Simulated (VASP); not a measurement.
A convergence study with VASP on ZnTe (space group no. 216 when undisturbed): a few settings are varied, all else stays as given below, so the limit is that of these other settings. One atom is moved off its site, so that forces are finite.

```xyz
2
Lattice="0.0000 3.0408 3.0408 3.0408 0.0000 3.0408 3.0408 3.0408 0.0000" Properties=species:S:1:pos:R:3 pbc="T T T"
Zn     0.0289     0.0289     0.0289
Te     1.5204     1.5204     1.5204
```

Method: PBE GGA, VASP's PBE PAW potentials (set 64) (plane waves; VASP). The last row used: 300 eV cut-off, 7×7×7 Γ-centred mesh, Fermi-Dirac smearing of 0.020 eV, potentials Zn Te.

Unless said otherwise, spin-orbit coupling is left out, though it shifts the bands of the heavy elements here. Gaps are read on the run's mesh, which can miss a band edge. E is VASP's energy extrapolated to zero smearing, not the free energy. At SIGMA = 1.0 the run had too few bands, so that row also holds an error from missing bands.

| setting | E (eV/atom) | pressure (GPa) | largest force (eV/Å) | gap on the mesh (eV) | irreducible k-points |
|---|---|---|---|---|---|
| SIGMA = 1.0 | … | … | … | … | 44 |
| SIGMA = 0.5 | -2.5469 | 2.80 | 0.284 | 1.264 | 44 |
| SIGMA = 0.2 | … | … | 0.294 | 1.256 | 44 |
| SIGMA = 0.1 | -2.5790 | 2.43 | 0.294 | 1.256 | 44 |
| SIGMA = 0.02 | -2.5790 | 2.43 | 0.294 | 1.256 | 44 |

Question: What belongs in the gaps?

Answer: 
- SIGMA = 0.2, E (eV/atom): -2.5785
- SIGMA = 0.2, pressure (GPa): 2.45
- SIGMA = 1.0, E (eV/atom): -2.3678
- SIGMA = 1.0, pressure (GPa): 5.23
- SIGMA = 1.0, largest force (eV/Å): 0.259
- SIGMA = 1.0, gap on the mesh (eV): 1.297

Left out are rungs that failed or repeat a setting and relaxations that didn't move; long series are thinned to 24 rows.

The structure is a typed ZnTe crystal (space group no. 216). The cell was not relaxed at this level, it is distorted from the ideal structure. At SIGMA = 1.0 VASP warned that the highest band is occupied, so more bands are needed there.
